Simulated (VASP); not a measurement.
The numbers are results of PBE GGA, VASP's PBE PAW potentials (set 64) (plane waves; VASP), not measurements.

The input files of a VASP run:

INCAR:
```
SYSTEM  =  TlCl
PREC  =  Accurate; ENCUT  =  480; LREAL  =  .FALSE.
LASPH  =  .TRUE.
EDIFF  =  1E-7; NELM  =  100; ALGO  =  Normal
LMAXMIX  =  4
ISMEAR  =  0; SIGMA  =  0.05
GGA  =  PE
IBRION  =  2; NSW  =  30; ISIF  =  2
EDIFFG  =  -0.01
LWAVE  =  .FALSE.; LCHARG  =  .FALSE.
```

POSCAR:
```
TlCl
1.0
  3.7375322576   0.0000000000   0.0000000000
  0.0000000000   3.7375322576   0.0000000000
  0.0000000000   0.0000000000   3.7375322576
Tl Cl
1 1
Direct
  0.0000000000   0.0000000000   0.0000000000
  0.5000000000   0.5000000000   0.5000000000
```

KPOINTS:
```
Automatic mesh
0
Gamma
6 6 6
0 0 0
```

POTCAR, in this order: Tl_d Cl (PBE.64 set). Program: vasp_std.

Estimate the energy per atom (σ→0), pressure.

| Quantity | Result |
|---|---|
| energy per atom (σ→0) | -2.970 eV/atom |
| pressure | 3.83 GPa |

**OSZICAR**
```
...
DAV:   7    -0.593992676132E+01    0.21663E-01   -0.12722E-01   572   0.200E+00    0.138E+00
DAV:   8    -0.593953075018E+01    0.39601E-03   -0.16763E-02   620   0.107E+00    0.194E-01
DAV:   9    -0.593924905224E+01    0.28170E-03   -0.12189E-03   652   0.235E-01    0.837E-02
DAV:  10    -0.593938534938E+01   -0.13630E-03   -0.39507E-04   584   0.126E-01    0.228E-02
DAV:  11    -0.593938113827E+01    0.42111E-05   -0.29251E-05   620   0.454E-02    0.783E-03
DAV:  12    -0.593938160453E+01   -0.46625E-06   -0.25247E-06   596   0.132E-02    0.215E-03
DAV:  13    -0.593938168472E+01   -0.80192E-07   -0.16406E-07   538   0.295E-03
   1 F= -.59393817E+01 E0= -.59393817E+01  d E =-.593938E+01
```

The compound is TlCl in the CsCl type structure. This cell was strained or had an atom moved on purpose.
